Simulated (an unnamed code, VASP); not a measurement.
# Ni (100) in two plane-wave programs, part 3 of 3

Wanted: the spread between two codes on one cell, functional and k mesh. The cell is taken from a series of runs on this material, whose earlier steps may have relaxed, scaled, displaced or heated it; both programs get it as it stands.

VASP 6.6.1 and the unnamed code.

So far: The structure; the unnamed code: single point, PBE, pair 1; VASP: single point, PBE, pair 1; Differences; the unnamed code: single point, PBE, pair 2; VASP: single point, PBE, pair 2.

### 8. The unnamed code: single point, PBE, pair 3

Level of this step: the unnamed code beside VASP: Kohn-Sham DFT, plane waves, PBE (unnamed code).

With cell and atoms fixed, the geometry can't cause a difference; cores, projectors, grids and the points listed under the comparison can. This pair takes another cell of the material, with 6 atoms against 7 for the pair before.

The cell is taken from a series of runs on this material, whose earlier steps may have relaxed, scaled, displaced or heated it; both programs get it as it stands.

File input.yaml:

```yaml
crystal:
  lattice:
    - [2.4890158698, 0.0, 0.0]
    - [0.0, 2.4890158698, 0.0]
    - [0.0, 0.0, 26.8]
  atoms:
    - { symbol: Ni, position: [0.5, 0.5, 0.3358208955], spin: 0.7 }
    - { symbol: Ni, position: [0.0, 0.0, 0.4014925373], spin: 0.7 }
    - { symbol: Ni, position: [0.5, 0.5, 0.4671641791], spin: 0.7 }
    - { symbol: Ni, position: [0.0, 0.0, 0.5328358209], spin: 0.7 }
    - { symbol: Ni, position: [0.5, 0.5, 0.5985074627], spin: 0.7 }
    - { symbol: Ni, position: [0.0, 0.0, 0.6641791045], spin: 0.7 }
magnetization:
  spin_polarized: true
kpoints:
  mp_grid: { grid: [16, 16, 1] }
hamiltonian:
  xc: pbe
scf:
  occupations: { method: fermi_dirac, width: 0.1 }
  convergence: { dr2_threshold: 1.0e-09 }
efield:
  axis: 3
  dipole_correction: true
  ramp_position: 0.97
  ramp_width: 0.06
output:
  write_potential: true
  write_density: true
  volumetric_format: npy
```

Launch:

```bash
> dft run input.yaml --threads 4 --pin off --max-ram 6144MiB --backend cpu --events-out ev --progress --plain --runs-dir out
```

Numbers of over 12 decimals in the logs are rounded to 6 here.

Log:

```text
[...]
Crystal: 6 atoms, lattice volume = 166.031 Å³
Basis set: ecut = 420 eV, 3225 PW (Γ)
Bands: 68, of which v1, the nominal top of the filled ones, is band 54 counted from 1 (53 counted from 0)
Symmetry: 8 space group operations
k-points: 45 of 256
[...]
k-point 1 ↑: bands = [... 50 lower, 3.3418, 3.3430, 3.3847, 3.4727, 3.5614, 3.5746, 3.6491, 3.7165, ... 10 higher]
  k-point 2 ↑: bands = [... 50 lower, 3.1270, 3.2789, 3.2891, 3.3469, 3.5155, 3.5410, 3.6635, 3.7117, ... 10 higher]
  k-point 44 ↓: bands = [... 50 lower, 4.6336, 4.6336, 4.9076, 4.9076, 7.2550, 7.2550, 8.8150, 8.8150, ... 10 higher]
[key lines of the parts left out:]
SCF converged after 20 iterations
Magnetization: 3.9758 μB (55.9879 up, 52.0121 down)
Free energy (F): -35036.736460 eV
Fermi energy:    4.227454 eV
Dipole field:    D = -0.000004 V/Å  (p = -0.000003 e·Å, saw-weighted, corrected)
Work function:   Φ+ = 4.9072 eV   Φ− = 4.9072 eV
```

Run time: 85 s. Hardware: 4 threads of Intel Xeon 6975P-C (Granite Rapids), shared host.

### 9. VASP: single point, PBE, pair 3

The same cell, functional, mesh and smearing now go to VASP, with its own data sets.

File INCAR:

```
SYSTEM = Ni
PREC = Accurate
ENCUT = 520
EDIFF = 1E-06
NELM = 200
ISMEAR = -1
SIGMA = 0.1
LREAL = .FALSE.
ALGO = Normal
GGA = PE
NBANDS = 43
ISPIN = 2
MAGMOM = 0.76 0.68 0.66 0.66 0.68 0.76
LASPH = .TRUE.
LMAXMIX = 4
LORBIT = 11
LWAVE = .FALSE.
LCHARG = .FALSE.
ISIF = 2
LDIPOL = .TRUE.
IDIPOL = 3
DIPOL = 0.5 0.5 0.5
LVHAR = .TRUE.
GGA_COMPAT = .FALSE.
NELMDL = -8
KPAR = 2
```

File POSCAR:

```
Ni
1.0
    2.4890158698      0.0000000000      0.0000000000
    0.0000000000      2.4890158698      0.0000000000
    0.0000000000      0.0000000000     26.8000000000
Ni
6
Direct
    0.5000000000      0.5000000000      0.3358208955
    1.0000000000      0.0000000000      0.4014925373
    0.5000000000      0.5000000000      0.4671641791
    1.0000000000      0.0000000000      0.5328358209
    0.5000000000      0.5000000000      0.5985074627
    1.0000000000      0.0000000000      0.6641791045
```

File KPOINTS:

```
Automatic mesh
0
Gamma
16 16 1
0 0 0
```

PAW data sets: Ni (PBE family, release 64).

Launch:

```bash
> mpirun -np 2 vasp_std
```

Log:

```text
[banner, memory and clock lines left out]
running    2 mpi-ranks, on    1 nodes
[...]
LDA part: xc-table for (Slater+PW92), standard interpolation
 POSCAR, INCAR and KPOINTS ok, starting setup
[...]
entering main loop
       N       E                     dE             d eps       ncg     rms          rms(c)
DAV:   1     0.434386320751E+03    0.43439E+03   -0.26575E+04  7740   0.155E+03
DAV:   2    -0.282170120738E+01   -0.43721E+03   -0.41413E+03  7743   0.331E+02
DAV:   3    -0.363522762306E+02   -0.33531E+02   -0.31334E+02  8365   0.128E+02
DAV:   4    -0.369600808938E+02   -0.60780E+00   -0.60632E+00  8521   0.191E+01
[...]
DAV:  37    -0.312634965472E+02   -0.61712E-05   -0.37941E-07  5458   0.469E-03    0.637E-04
DAV:  38    -0.312634990315E+02   -0.24843E-05   -0.14821E-07  5098   0.170E-03    0.751E-04
DAV:  39    -0.312634995939E+02   -0.56241E-06   -0.28681E-08  5186   0.984E-04
   1 F= -.31263500E+02 E0= -.31090193E+02  d E =-.346613E+00  mag=     3.8989
```

From OUTCAR (step 9):

```text
  Total       -2.1042389     -2.1042389     -0.9477259      0.0000000      0.0000000      0.0000000
  in kB      -20.3055849    -20.3055849     -9.1454107      0.0000000      0.0000000      0.0000000
  external PRESSURE =     -16.5855268 kB  Pullay stress =       0.0000000 kB

 POSITION                                       TOTAL-FORCE (eV/Angst)
 -----------------------------------------------------------------------------------
      1.24451      1.24451      9.00000         0.000000      0.000000      0.314851
      0.00000      0.00000     10.76000         0.000000      0.000000     -0.353119
      1.24451      1.24451     12.52000         0.000000      0.000000      0.020857
      0.00000      0.00000     14.28000         0.000000     -0.000000     -0.020857
      1.24451      1.24451     16.04000        -0.000000      0.000000      0.353119
      0.00000      0.00000     17.80000         0.000000      0.000000     -0.314851
 -----------------------------------------------------------------------------------
    total drift:                               -0.000000     -0.000000      0.000000

  FREE ENERGIE OF THE ION-ELECTRON SYSTEM (eV)
  ---------------------------------------------------
  free  energy   TOTEN  =       -31.2634995939 eV

  energy  without entropy=      -30.9168869792  energy(sigma->0) =      -31.09019329

 magnetization (x)
# of ion       s       p       d       tot
------------------------------------------
    1       -0.002  -0.017   0.749   0.729
    2       -0.007  -0.024   0.671   0.640
    3       -0.007  -0.024   0.654   0.623
    4       -0.007  -0.024   0.654   0.623
    5       -0.007  -0.024   0.671   0.640
    6       -0.002  -0.017   0.749   0.729
--------------------------------------------------
tot         -0.031  -0.131   4.147   3.985

[... 3 further parts left out ...]
[key lines of the parts left out:]
E-fermi :   0.7749
```

### 10. Differences

What differs besides the data sets and the points named for the pairs above, as far as they apply: the data sets hold 108 valence electrons in the unnamed code (on its default PAW (the set named soft_2) files) and 60 in VASP. Total energies have different zeros and are not compared.

Compared:

```
                                   quantity  unnamed  VASP  difference
                          total moment (μB)    3.98  3.90       +0.08
                         moment on Ni1 (μB)    0.76  0.73       +0.03
                         moment on Ni6 (μB)    0.76  0.73       +0.03
                         moment on Ni5 (μB)    0.68  0.64       +0.04
                         moment on Ni2 (μB)    0.68  0.64       +0.04
                         moment on Ni4 (μB)    0.66  0.62       +0.04
                         moment on Ni3 (μB)    0.66  0.62       +0.04
 work function, lower of the two faces (eV)    4.91  4.89       +0.02
work function, higher of the two faces (eV)    4.91  4.89       +0.02
```

Where the cell holds vacuum, a pressure given here is an average over it and none of the material.

### 11. Results

```
difference in work function, higher of the two faces (single point, PBE, pair 1) : 0.016 eV
difference in work function, higher of the two faces (single point, PBE, pair 2) : 0.015 eV
difference in work function, higher of the two faces (single point, PBE, pair 3) : 0.017 eV
```

In words: The difference in work function, higher of the two faces is 0.016 eV (single point, PBE, pair 1). The data sets hold unlike numbers of valence electrons (90 in the unnamed code and 50 in VASP, 126 in the unnamed code and 70 in VASP and 108 in the unnamed code and 60 in VASP), so part of the differences may come from the potentials. 4 further pairs of this series are not shown here. Such differences can come from data sets, numerical settings and the points named under the comparisons, not from the functional's error against experiment.

[Lines on the potential files, build, host, timing and source positions are cut from VASP's logs without a mark.]

[Logs are printed without paths, hosts, clocks, repeated set-up lines and the standing remarks that a program may print on its own settings, such as how far it seeks lower states.]

[Hosts, paths, dates, database ids (printed as entryN), source tags and the programs' standing remarks are cut or masked in the printed files.]

[VASP runs that did not converge can be left out without a line of their own.]
